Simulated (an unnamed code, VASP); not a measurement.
# WS2 in two plane-wave programs

One calculation is typed for both programs; each brings its own data sets. How far apart do they land? The cell is taken from a series of runs on this material, whose earlier steps may have relaxed, scaled, displaced or heated it; both programs get it as it stands.

Main program and level: unnamed code; plane waves, with VASP 6.6.1 beside it; r2SCAN and PBE, spin-orbit coupling.

### 1. Starting point

The cell holds 3 atoms: 1 W and 2 S. Cell: a = 3.188 Å, b = 3.188 Å, c = 29.500 Å, α = 90.0°, β = 90.0°, γ = 120.0°. Vacuum lies along c.

### 2. VASP: single point, r2SCAN

A single point takes one fixed geometry, so differences don't come from the geometry; what else differs is listed under the comparison.

Lines of VASP's logs that name or quote its potential files are left out.

The input, INCAR:

```
SYSTEM = WS2
PREC = Accurate
ENCUT = 580
EDIFF = 1E-06
NELM = 120
ISMEAR = 0
SIGMA = 0.01
LREAL = .FALSE.
ALGO = Normal
METAGGA = R2SCAN
LASPH = .TRUE.
NBANDS = 15
LORBIT = 11
LWAVE = .FALSE.
LCHARG = .FALSE.
ISIF = 2
LDIPOL = .TRUE.
IDIPOL = 3
DIPOL = 0.5 0.5 0.5
LVHAR = .TRUE.
GGA_COMPAT = .FALSE.
EFERMI = MIDGAP
NELMDL = -8
LMIXTAU = .TRUE.
KPAR = 2
```

The input, POSCAR:

```
WS2
1.0
    3.1876840329      0.0000000000      0.0000000000
   -1.5938420165      2.7606153518      0.0000000000
    0.0000000000      0.0000000000     29.5000000000
W S
1 2
Direct
    0.3333333333      0.6666666667      0.5000000000
    0.6666666666      0.3333333334      0.5532708694
    0.6666666666      0.3333333334      0.4467291306
```

The input, KPOINTS:

```
Automatic mesh
0
Gamma
9 9 1
0 0 0
```

Potentials, in the order of the species: W and S (PBE family, release 64).

Run with:

```
> mpirun -np 2 vasp_std
```

Numbers of over 12 decimals in the logs are rounded to 6 here.

The program printed:

```text
[banner, memory and clock lines left out]
running    2 mpi-ranks, on    1 nodes
 distrk:  each k-point on    1 cores,    2 groups
 distr:  one band on    1 cores,    1 groups

 POSCAR found type information on POSCAR W S
 POSCAR found :  2 types and       3 ions
|                                                                             |
|               ----> ADVICE to this user running VASP <----                  |
|                                                                             |
|     You enforced a specific xc type in the INCAR file but a different       |
|     [... a line on the potential file left out ...]
|     I HOPE YOU KNOW WHAT YOU ARE DOING!                                     |
|                                                                             |

 LDA part: xc-table for (None), standard interpolation
 POSCAR, INCAR and KPOINTS ok, starting setup
 FFT: planning ... GRIDC
 FFT: planning ... GRID_SOFT
 FFT: planning ... GRID
 WAVECAR not read
 entering main loop
       N       E                     dE             d eps       ncg     rms          rms(c)
DAV:   1     0.994994899266E+02    0.99499E+02   -0.61720E+03   360   0.938E+02
DAV:   2    -0.536707986965E+02   -0.15317E+03   -0.14072E+03   629   0.167E+02
DAV:   3    -0.732149677059E+02   -0.19544E+02   -0.19389E+02   529   0.761E+01
DAV:   4    -0.735869542434E+02   -0.37199E+00   -0.37096E+00   473   0.130E+01
DAV:   5    -0.735955733892E+02   -0.86191E-02   -0.86170E-02   507   0.194E+00
DAV:   6    -0.735959560052E+02   -0.38262E-03   -0.38260E-03   482   0.418E-01
DAV:   7    -0.735959676236E+02   -0.11618E-04   -0.11618E-04   529   0.672E-02
DAV:   8    -0.735959682413E+02   -0.61766E-06   -0.61776E-06   441   0.151E-02    0.250E+01
DAV:   9    -0.731785495578E+02    0.41742E+00   -0.37727E+00   508   0.144E+01    0.131E+01
DAV:  10    -0.715510710479E+02    0.16275E+01   -0.16048E+00   472   0.109E+01    0.647E+00
DAV:  11    -0.716479373692E+02   -0.96866E-01   -0.26064E-01   444   0.478E+00    0.450E-01
DAV:  12    -0.714604296292E+02    0.18751E+00   -0.50113E-02   507   0.177E+00    0.510E-01
DAV:  13    -0.713197901938E+02    0.14064E+00   -0.90860E-03   493   0.101E+00    0.281E-01
DAV:  14    -0.709181510359E+02    0.40164E+00   -0.18708E-02   437   0.116E+00    0.167E-01
[...]
DAV:  85    -0.701296222258E+02   -0.13642E-05   -0.54599E-07   306   0.108E-02    0.482E-04
DAV:  86    -0.701295989584E+02    0.23267E-04   -0.49329E-07   264   0.994E-03    0.329E-04
DAV:  87    -0.701296084717E+02   -0.95134E-05   -0.90214E-06   360   0.417E-02    0.475E-04
DAV:  88    -0.701296279179E+02   -0.19446E-04   -0.19703E-06   360   0.195E-02    0.532E-04
DAV:  89    -0.701295967962E+02    0.31122E-04   -0.17568E-06   360   0.181E-02    0.472E-04
DAV:  90    -0.701295866560E+02    0.10140E-04   -0.16519E-06   360   0.185E-02    0.442E-04
DAV:  91    -0.701295508127E+02    0.35843E-04   -0.34407E-06   360   0.251E-02    0.449E-04
DAV:  92    -0.701295504313E+02    0.38145E-06   -0.40445E-07   397   0.919E-03
   1 F= -.70129550E+02 E0= -.70129550E+02  d E =0.000000E+00
```

From OUTCAR (step 2):

```text
ion  position               nearest neighbor table
   1  0.333  0.667  0.500-   2 2.42   3 2.42   2 2.42   3 2.42   2 2.42   3 2.42
   2  0.667  0.333  0.553-   1 2.42   1 2.42   1 2.42
   3  0.667  0.333  0.447-   1 2.42   1 2.42   1 2.42

  LATTYP: Found a hexagonal cell.
 ALAT       =     3.1876840329
 C/A-ratio  =     9.2543676524

 Subroutine GETGRP returns: Found 12 space group operations
 (whereof 12 operations were pure point group operations)

The static configuration has the point symmetry D_3h.

 Found     12 irreducible k-points:

   k-points           NKPTS =     12   k-points in BZ     NKDIM =     12   number of bands    NBANDS=     15

   dimension x,y,z NGX =    28 NGY =   28 NGZ =  240
   dimension x,y,z NGXF=    56 NGYF=   56 NGZF=  480

   ENCUT  =  580.0 eV  42.63 Ry    6.53 a.u.   6.26  6.26 57.93*2*pi/ulx,y,z

   NELECT =      18.0000    total number of electrons

 k-points in reciprocal lattice and weights: Automatic mesh
   0.00000000  0.00000000  0.00000000       0.012
   0.11111111  0.00000000  0.00000000       0.074
   0.22222222  0.00000000  0.00000000       0.074
   0.33333333  0.00000000  0.00000000       0.074
   0.44444444  0.00000000  0.00000000       0.074
   0.11111111  0.11111111  0.00000000       0.074
   0.22222222  0.11111111  0.00000000       0.148
   0.33333333  0.11111111  0.00000000       0.148
   0.44444444  0.11111111  0.00000000       0.074
   0.22222222  0.22222222  0.00000000       0.074
   0.33333333  0.22222222  0.00000000       0.148
   0.33333333  0.33333333  0.00000000       0.025

 dipolmoment           0.000000      0.000000     -0.000000 electrons x Angstroem

 average (electrostatic) potential at core
       1 -54.9049       2 -97.9020       3 -97.9020

 E-fermi :  -2.5952

 k-point     1 :       0.0000    0.0000    0.0000
  band No.  band energies     occupation
    ...
      5      -6.5262      2.00000
      6      -5.7618      2.00000
      7      -5.2701      2.00000
      8      -5.2701      2.00000
      9      -3.5878      2.00000
     10      -0.4968      0.00000
     11      -0.4968      0.00000
     12      -0.3732      0.00000
     13      -0.3732      0.00000
     14       2.0958      0.00000
    ...

 k-point     2 :       0.1111    0.0000    0.0000
  band No.  band energies     occupation
    ...
      5      -6.3916      2.00000
      6      -6.3273      2.00000
      7      -5.5786      2.00000
      8      -5.0135      2.00000
      9      -3.7144      2.00000
     10      -0.7810      0.00000
     11      -0.6011      0.00000
     12      -0.5484      0.00000
     13      -0.1376      0.00000
     14       2.5089      0.00000
    ...

 k-point     3 :       0.2222    0.0000    0.0000
  band No.  band energies     occupation
    ...
      5      -7.3153      2.00000
      6      -6.2034      2.00000
      7      -5.8197      2.00000
      8      -5.1989      2.00000
      9      -4.2542      2.00000
     10      -1.1038      0.00000
     11      -0.8407      0.00000
     12      -0.3147      0.00000
     13       0.5570      0.00000
     14       3.2302      0.00000
    ...

  Total       -0.7964965     -0.7964965     -1.1482657      0.0000000     -0.0000000     -0.0000000
  in kB       -4.9157670     -4.9157670     -7.0867938      0.0000000     -0.0000000     -0.0000000
  external PRESSURE =      -5.6394426 kB  Pullay stress =       0.0000000 kB

  energy-cutoff  :      580.00
  volume of cell :      259.60
      direct lattice vectors                 reciprocal lattice vectors
     3.187684033  0.000000000  0.000000000     0.313707378  0.181119039  0.000000000
    -1.593842017  2.760615352  0.000000000     0.000000000  0.362238078  0.000000000
     0.000000000  0.000000000 29.500000000     0.000000000  0.000000000  0.033898305

 POSITION                                       TOTAL-FORCE (eV/Angst)
 -----------------------------------------------------------------------------------
     -0.00000      1.84041     14.75000        -0.000000      0.000000      0.000000
      1.59384      0.92021     16.32149         0.000000     -0.000000     -0.361837
      1.59384      0.92021     13.17851         0.000000     -0.000000      0.361837
 -----------------------------------------------------------------------------------
    total drift:                                0.000001     -0.000000     -0.000000

  FREE ENERGIE OF THE ION-ELECTRON SYSTEM (eV)
  ---------------------------------------------------
  free  energy   TOTEN  =       -70.1295504313 eV

  energy  without entropy=      -70.1295504313  energy(sigma->0) =      -70.12955043

 vacuum level on the upper side and lower side of the slab         2.356         2.356

 total charge
# of ion       s       p       d       tot
------------------------------------------
    1        0.535   0.701   4.212   5.448
    2        1.350   2.378   0.000   3.728
    3        1.350   2.378   0.000   3.728
--------------------------------------------------
tot          3.235   5.457   4.212  12.905

[... 3 further parts left out ...]
```

This run has no spin polarisation, so a moment on W, if there is one, isn't seen. The data set W keeps the semicore shell frozen, which is cheaper and a little less accurate.

### 3. The unnamed code: single point, r2SCAN

The unnamed code runs on its default PAW (the set named soft_2) files.

The same cell, functional and mesh now go to the unnamed code, which takes its cutoff from its data sets.

The input, input.yaml:

```yaml
crystal:
  lattice:
    - [3.1876840329, 0.0, 0.0]
    - [-1.5938420165, 2.7606153518, 0.0]
    - [0.0, 0.0, 29.5]
  atoms:
    - { symbol: W, position: [0.3333333333, 0.6666666667, 0.5] }
    - { symbol: S, position: [0.6666666667, 0.3333333333, 0.5532708694] }
    - { symbol: S, position: [0.6666666667, 0.3333333333, 0.4467291306] }
  periodic: [true, true, false]
kpoints:
  mp_grid: { grid: [9, 9, 1] }
  band_path:
    path: [[0.0, 0.0, 0.0], [0.5, 0.0, 0.0], [0.3333333333, 0.3333333333, 0.0]]
    npoints: 1
hamiltonian:
  xc: r2scan
scf:
  occupations: { method: fixed }
  n_extra_bands: 5
output:
  eigenvalues: true
  forces: true
  stress: true
```

Run with:

```
> dft run input.yaml --threads 3 --pin off --max-ram 64512MiB --backend cuda --devices 1 --max-vram 24GiB --events-out ev --progress --plain --runs-dir out
```

The program printed:

```text
scf.n_extra_bands = 5 over 13 filled bands (N_el = 26.0): the run solves 18 bands
GPUs: using 1 of 1 available (devices: 1).
Engine: dft, x86_64-unknown-linux-gnu
Pseudopotentials: kind: paw
Pseudopotential: W, paw, valence charge 14, recommended cutoff 500 eV (meta_gga), W.paw
Pseudopotential: S, paw, valence charge 6, recommended cutoff 500 eV (meta_gga), S.paw
Functional definition: r2SCAN
  parameter k0 = 0.174
  parameter k1 = 0.065
  parameter a1 = 4.9479
  exchange = r2scan_x(k0 = k0, k1 = k1, a1 = a1)
  correlation = r2scan_c
device memory: the entry about to start is reckoned to put 2.2 GiB on a device that reports 58.5 GiB free (of which the cap on the GPU budget leaves the run 24.0 GiB)
GPU FFT provider: cuFFT
GPU libraries: cuBLAS 13.8.2, cuFFT 12.4.0, cuSOLVER 12.3.4
Crystal: 3 atoms, lattice volume = 259.599 Å³
Basis set: ecut = 500 eV, 6569 PW (Γ), exchange–correlation on 96×96×864 points (64 copies of the dense FFT grid, shifted against one another)
Bands: 18, of which v1, the nominal top of the filled ones, is band 13 counted from 1 (12 counted from 0)
Symmetry: 12 space group operations
Space group: P-6m2 (ITA 187), of the structure as read, at distance tolerance 6.4e-5 Å
k-points: 12 of 81 (time reversal used)
Non-local potential: W, projectors of the file, l = 0: 3, l = 1: 2, l = 2: 2, l = 3: 1
Non-local potential: S, projectors of the file, l = 0: 2, l = 1: 2, l = 2: 2
PAW form: soft (Blöchl's): semilocal exchange-correlation on the pseudo side does not see the compensation charge
PAW frozen core: W, regenerated for the run's functional (the file was generated under x = pbe(κ = 0.804, μ = 0.219515), c = pbe(β = 0.066725))
PAW frozen core: S, regenerated for the run's functional (the file was generated under x = pbe(κ = 0.804, μ = 0.219515), c = pbe(β = 0.066725))
PAW one-centre angular grid: W, 590 points (default); XC on 160 Gauss nodes
PAW one-centre angular grid: S, 302 points (default); XC on 160 Gauss nodes
Initial density: superposition of atomic densities (neutral atoms: chi_scale 0, normalization atom), corrected by the library's trained network
Initial wavefunctions: pseudopotential atomic-orbital guess
GPU buffer pool allocated for 124416 grid points (all kernels)
GPU transforms: local potential and band sums: pruned to the plane-wave sphere, on 24×24×216
Functional: x = r2scan, c = r2scan; τ floored in thin density (d = 2e-4 eV/Å³)
SCF iter   1: F=—  HF=-12211.536326 eV  |F-HF|=—  |Δ(HF+E_count)|=         —  Δρ=3.69e-3  dr2=3.32e-2  dr2_τ=8.14e-2  ethr=1.77e-3  ⟨swp⟩=7.3  Hψ=1442  notcnv=0  defer=31
preconditioner: auto → none  [insulator: Δε(μ)=1.898 eV  Ē_g=9.772 eV  n_scr=16 (ndim 8)  ℏωp=9.8 eV  f_vac=0.762  ε∞_Penn≈2.0]
SCF iter   2: F=—  HF=-12211.618678 eV  |F-HF|=—  |Δ(HF+E_count)|=   8.24e-2  Δρ=3.63e-3  dr2=9.69e-2  dr2_τ=5.76e-3  ethr=1.28e-4  ⟨swp⟩=4.9  Hψ=697  notcnv=0  defer=36
SCF iter   3: F=—  HF=-12211.605052 eV  |F-HF|=—  |Δ(HF+E_count)|=   1.36e-2  Δρ=1.56e-3  dr2=2.99e-3  dr2_τ=2.81e-4  ethr=1.28e-4  ⟨swp⟩=4.1  Hψ=399  notcnv=0  defer=36
SCF iter   4: F=—  HF=-12211.608560 eV  |F-HF|=—  |Δ(HF+E_count)|=   3.51e-3  Δρ=4.31e-4  dr2=4.97e-4  dr2_τ=1.06e-4  ethr=1.15e-5  ⟨swp⟩=4.3  Hψ=653  notcnv=0  defer=36
SCF iter   5: F=—  HF=-12211.608636 eV  |F-HF|=—  |Δ(HF+E_count)|=   7.61e-5  Δρ=1.26e-4  dr2=7.78e-5  dr2_τ=3.50e-6  ethr=1.91e-6  ⟨swp⟩=3.5  Hψ=504  notcnv=0  defer=36
SCF iter   6: F=—  HF=-12211.608779 eV  |F-HF|=—  |Δ(HF+E_count)|=   1.43e-4  Δρ=2.12e-5  dr2=4.38e-7  dr2_τ=3.93e-8  ethr=2.99e-7  ⟨swp⟩=3.3  Hψ=407  notcnv=0  defer=36
SCF iter   7: F=—  HF=-12211.608782 eV  |F-HF|=—  |Δ(HF+E_count)|=   2.92e-6  Δρ=8.21e-6  dr2=2.56e-7  dr2_τ=6.92e-8  ethr=3.85e-10  ⟨swp⟩=25.5  Hψ=2549  notcnv=0
SCF iter   8: F=-12211.608782 eV  HF=-12211.608782 eV  |F-HF|=1.08e-9  |Δ(HF+E_count)|=   2.67e-8  Δρ=1.21e-6  dr2=4.43e-9  dr2_τ=1.07e-9  ethr=3.85e-10  ⟨swp⟩=7.2  Hψ=1294  notcnv=0
SCF 1 converged in 8 iterations: F = -12211.608782 eV  dr2 = 4.43e-9
  greatest PAW one-centre occupation: 0.999 electrons in one spin orbital (limit 2), on the W atom at site 0 (counted from 0), in its partial waves of l = 0
device memory: the entry about to start is reckoned to put 2.2 GiB on a device that reports 64.9 GiB free (of which the cap on the GPU budget leaves the run 24.0 GiB)
NSCF: frozen V_eff on 3 k-points
SCF converged after 8 iterations
Free energy (F): -12211.608782 eV
Harris-Foulkes:  -12211.608782 eV  (|F-HF|=1.08e-9)
Internal energy: -12211.608782 eV  (E = F + TS)
E sigma→0 (E₀):  -12211.608782 eV
Fermi energy:    -5.928463 eV
--- Per-component energies (eV) ---
  E_band       = -643.927661
  E_kinetic    = 665.168528
  E_local      = -42865.619784  (includes V_loc(G=0)·N_el)
  E_nonlocal   = 57.645830
  E_hartree    = 21034.613007
  E_xc         = -432.682622
  E_vxc        = -449.321750  (∫ρ·V_xc dr)
  E_paw        = -9812.106794  (= ΣΔE_a)
  E_vpaw       = -143.497338  (= ΣTr[D̂ρ^β])
  E_aug_tail   = -0.000047  (compensation charges beyond the density's cutoff)
  E_vtau       = 22.476051  (kinetic-family band-sum trace: ∫τ·v_τ [+ j·A + Jᵃ·Aᵃ] dr)
  E_ewald      = 19142.180582
  E_core_change = -0.807482  (= ΣΔE_core)
  E_smearing   = -0.000000  (= −TS)
  E_closure    = -0.000000  (closes the sum)
  Σ components = -12211.608782   (vs F -12211.608782, Δ=0.00e0)
--- Forces (eV/Å), atoms counted from 1 ---
  atom   1  W     -0.00000000     0.00000000     0.00000000
  atom   2  S      0.00000000    -0.00000000    -0.29785561
  atom   3  S      0.00000000    -0.00000000     0.29785561
  max |Σ_I F_I| component: 5.55e-17 eV/Å
--- 2D stress c σ (N/m, compression-positive) ---
       -0.974344      -0.000000       0.000000
       -0.000000      -0.974344       0.000000
        0.000000       0.000000       0.000000
  P = ½ c Tr σ = -0.9743 N/m
--- Band table (eV; the first three rows and the last of 12) ---
  k-point 0: bands = [... 9 lower, -8.1459, -7.6458, -7.6458, -5.9423, -2.8589, -2.8589, -2.7373, -2.7373, ... 1 higher]
  k-point 1: bands = [... 9 lower, -8.7095, -7.9548, -7.3924, -6.0691, -3.1463, -2.9579, -2.9115, -2.4940, ... 1 higher]
  k-point 2: bands = [... 9 lower, -8.5804, -8.2044, -7.5735, -6.6136, -3.4674, -3.1972, -2.6682, -1.7869, ... 1 higher]
  k-point 11: bands = [... 9 lower, -9.9748, -9.3111, -8.4316, -5.9285, -3.9982, -2.3637, -1.6864, -0.1037, ... 1 higher]
```

Elapsed: 5.3 s, on 1 × NVIDIA H100 80GB HBM3 (shared by up to 3 runs) with 3 threads of AMD EPYC 7R13 (Zen 3), shared host.

The column dr2 measures how far the density is from self-consistency, as an energy; F and HF (Harris–Foulkes) agree once it is small.

### 4. Comparison

Known differences besides the potentials themselves: VASP keeps PBE cores, the unnamed code makes them for the functional; fixed occupations in the unnamed code, narrow Gaussian smearing in VASP; the unnamed code cuts the interaction across the vacuum, VASP repeats the sheet with a dipole correction (LDIPOL); the data sets hold 26 valence electrons in the unnamed code (on its default PAW (the set named soft_2) files) and 18 in VASP; the cutoff is 500 eV in the unnamed code and 580 eV in VASP. Total energies have different zeros and are not compared.

The two programs side by side:

```csv
quantity,unnamed code,VASP,difference
gap on the k mesh (eV),1.930,1.931,0.000
```

Forces (eV/Å; atoms numbered as in POSCAR):

```csv
atom,"unnamed code x, y, z","VASP x, y, z"
W1,"0.000, 0.000, 0.000","0.000, 0.000, 0.000"
S2,"0.000, 0.000, -0.298","0.000, 0.000, -0.362"
S3,"0.000, 0.000, 0.298","0.000, 0.000, 0.362"
```

The forces differ by 30 meV/Å r.m.s., which is 17.7 % of the r.m.s. force of 0.171 eV/Å (both taken over all components). A gap on the mesh is an upper bound, since the band edges may lie between its points; neither run holds spin-orbit coupling, which can move the band edges of a compound of W. Where the cell holds vacuum, a pressure given here is an average over it and none of the material.

### 5. Further runs

Further runs change the set-up of one program: the unnamed code's method, potentials or start, or VASP's data sets, cutoff or form of LDA. The table gives the unnamed code less VASP for each quantity, since a change that brings one quantity closer may part another.

```csv
run,r.m.s. force difference (meV/Å),gap on the k mesh (eV)
as above,30,-2.5e-4
VASP with the data sets W_sv and S and a cutoff of 440 eV,9.7,-0.0043
```

(Continued in part 2 of 2.)

[Lines on the potential files, build, host, timing and source positions are cut from VASP's logs without a mark.]

[Logs are printed without paths, hosts, clocks, repeated set-up lines and the standing remarks that a program may print on its own settings, such as how far it seeks lower states.]

[Hosts, paths, dates, database ids (printed as entryN), source tags and the programs' standing remarks are cut or masked in the printed files.]

[VASP runs that did not converge can be left out without a line of their own.]
